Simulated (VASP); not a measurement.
Consider the following.

```
Al2O
1.0
    0.00000     2.49000     2.49000
    2.49000     0.00000     2.49000
    2.49000     2.49000     0.00000
O Al
1 2
Cartesian
  0.00000   0.00000   0.00000
  1.24500   1.24500   1.24500
  3.73500   3.73500   3.73500
```

These are LDA (Ceperley-Alder, Perdew-Zunger), VASP's LDA PAW potentials (set 64) (plane waves; VASP) values and carry that method's errors. Settings: 400 eV cut-off, 11×11×11 Γ-centred mesh, Fermi-Dirac smearing of 0.10 eV, potentials O Al.

At this cut-off the stress carries a Pulay error, which pulls relaxed volumes low. Energy and stress use the plane-wave basis of the starting cell.

The ions, cell shape and volume are relaxed. Give the cell that the relaxation ends in.

```
Al2O
1.0
    0.00000     2.69683     2.69683
    2.69683     0.00000     2.69683
    2.69683     2.69683     0.00000
O Al
1 2
Cartesian
  0.00000   2.69683   2.69683
  1.34842   1.34842   1.34842
  4.04525   4.04525   4.04525
```
Space group Fm-3m (225), at a tolerance of 0.03 Å.

How do energy and volume change from the first to the last step?

The energy (σ→0) changes by -348.9 meV/atom and the volume by +27.0 %, in 18 ionic steps.

The starting structure comes from an Al2O entry (Fm-3m) of the Crystallography Open Database, whose conditions and composition weren't checked. The calculated pressure in the starting cell is about 48 GPa. So large an expansion isn't a usual LDA error, and the starting cell shouldn't be taken as that of Al2O at ambient pressure. This run relaxes it. Symmetry was kept, so distortions that lower it aren't found. The run is one of a series of settings (EDIFFG = -0.01, IBRION = 2, ISIF = 3, NSW = 50 against the base run), some of them coarse on purpose.
